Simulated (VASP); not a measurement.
Calculation: vdW-DF-cx, VASP's PBE PAW potentials (set 64) (plane waves; VASP).

A VASP calculation is set up with these files.

### INCAR
```
AGGAC=0.0
ALGO=Normal
EDIFF=1E-7
ENCUT=520
GGA=CX
ICHARG=11
ISMEAR=0
LASPH=.TRUE.
LCHARG=.FALSE.
LMAXMIX=4
LORBIT=11
LREAL=.FALSE.
LUSE_VDW=.TRUE.
LWAVE=.FALSE.
NELM=100
PREC=Accurate
SIGMA=0.05
SYSTEM=As
```

KPOINTS:
```
k-points along high-symmetry lines
12
Line-mode
Reciprocal
  0.000000   0.000000   0.000000 ! GAMMA
  0.500000   0.500000   0.500000 ! T

  0.500000   0.500000   0.500000 ! T
  0.769824   0.230176   0.500000 ! H_2

  0.500000  -0.230176   0.230176 ! H_0
  0.500000   0.000000   0.000000 ! L

  0.500000   0.000000   0.000000 ! L
  0.000000   0.000000   0.000000 ! GAMMA

  0.000000   0.000000   0.000000 ! GAMMA
  0.365088  -0.365088  -0.000000 ! S_0

  0.634912  -0.000000   0.365088 ! S_2
  0.500000  -0.000000   0.500000 ! F

  0.500000  -0.000000   0.500000 ! F
  0.000000   0.000000   0.000000 ! GAMMA
```

### POSCAR
```
As
3.5709970
  1.0000000429  -0.5325926740  -0.0131561691
  1.0000000429   0.5325926740  -0.0131561691
  0.7279415087   0.0000000000   0.8682909393
As
2
Cartesian
  0.6281500035  -0.0000000000   0.1938783668
  2.0997915910  -0.0000000000   0.6481002342
```

POTCAR, in this order: As (PBE.64 set). Program: vasp_std. Read from the step before: CHGCAR.

What VASP printed:

### OSZICAR
```
       N       E                     dE             d eps       ncg     rms          rms(c)
DAV:   1     0.371781986447E+02    0.37178E+02   -0.42951E+03  1512   0.915E+02
DAV:   2    -0.302114830696E+01   -0.40199E+02   -0.38693E+02  2334   0.121E+02
DAV:   3    -0.423677357796E+01   -0.12156E+01   -0.12010E+01  1804   0.264E+01
DAV:   4    -0.424263513850E+01   -0.58616E-02   -0.58588E-02  1940   0.186E+00
DAV:   5    -0.424265093507E+01   -0.15797E-04   -0.15795E-04  1778   0.889E-02
DAV:   6    -0.424265101079E+01   -0.75716E-07   -0.75265E-07  1902   0.546E-03
   1 F= -.42426510E+01 E0= -.42422887E+01  d E =-.724591E-03
```

**OUTCAR**
```
 val. band max:        5.1492115228   @ k =   0.5000   0.0000   0.0000

 cond. band min:       5.2230888804   @ k =   0.5736   0.4264   0.5000



 k-point     1 :       0.0000    0.0000    0.0000
  band No.  band energies     occupation
      1      -9.5074      2.00000
      2      -0.2533      2.00000
      3       3.0965      2.00000
      4       3.4353      2.00000
      5       3.4353      2.00000
      6       7.5377      0.00000
      7       8.5213      0.00000
      8       8.5213      0.00000
      9      11.9709      0.00000

 k-point     2 :       0.0455    0.0455    0.0455
  band No.  band energies     occupation
      1      -9.4864      2.00000
      2      -0.3928      2.00000
      3       3.1953      2.00000
      4       3.4382      2.00000
      5       3.4382      2.00000
      6       7.5366      0.00000
      7       8.4478      0.00000
      8       8.4478      0.00000
      9      12.0701      0.00000

 k-point     3 :       0.0909    0.0909    0.0909
  band No.  band energies     occupation
      1      -9.4237      2.00000
      2      -0.7609      2.00000
      3       3.4402      2.00000
      4       3.4475      2.00000
      5       3.4475      2.00000
      6       7.5327      0.00000
      7       8.2431      0.00000
      8       8.2431      0.00000
      9      12.0294      0.00000

 k-point     4 :       0.1364    0.1364    0.1364
  band No.  band energies     occupation
      1      -9.3205      2.00000
      2      -1.2647      2.00000
      3       3.4640      2.00000
      4       3.4640      2.00000
      5       3.7378      2.00000
      6       7.5224      0.00000
      7       7.9455      0.00000
      8       7.9455      0.00000
      9      11.8248      0.00000

 k-point     5 :       0.1818    0.1818    0.1818
  band No.  band energies     occupation
      1      -9.1785      2.00000
      2      -1.8337      2.00000
      3       3.4894      2.00000
      4       3.4894      2.00000
...
```

The density is held fixed in this step, so its total energy and stress have no physical meaning.

The crystal is elemental As in the a7 structure. It was relaxed first. It comes out as a metal with no gap: the "val. band max" and "cond. band min" in the OUTCAR are only the nearest sampled levels below and above the Fermi level, not the edges of a gap.
